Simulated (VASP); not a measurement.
Given:

```yaml
crystal:
  lattice:
    - [2.24000, -3.12000, 0.00000]
    - [2.24000, 3.12000, 0.00000]
    - [0.00000, 0.00000, 8.26000]
  atoms:
    - { symbol: Cl, position: [0.88859, 0.86620, 0.89153] }
    - { symbol: Cl, position: [0.61567, 0.62196, 0.40214] }
    - { symbol: Cl, position: [0.38501, 0.36932, 0.59983] }
    - { symbol: Cl, position: [0.11074, 0.14253, 0.10650] }
```

Computed with PBE GGA, VASP's PBE PAW potentials (set 64) (plane waves; VASP 6.6.1). Numerical set-up: 300 eV cut-off, 5×5×2 Γ-centred mesh, Gaussian smearing of 0.050 eV, potentials Cl.

At this cut-off the stress carries a Pulay error, which pulls relaxed volumes low.

### Question
Give the force on each atom (eV/Å).

### Answer

```tsv
atom	Fx	Fy	Fz
Cl1	0.653	0.168	1.022
Cl2	0.405	0.014	-0.801
Cl3	-0.404	-0.007	0.791
Cl4	-0.655	-0.176	-1.012
```

### Question
Give the stress tensor in GPa (positive for a compressed cell).

### Answer

```
-0.39  -0.12  -2.86
-0.12   0.79  -0.36
-2.86  -0.36  -1.12
```
The pressure is its mean diagonal, -0.24 GPa.

The structure is a typed Cl crystal. The cell was not relaxed at this level, atoms are displaced from their ideal sites.
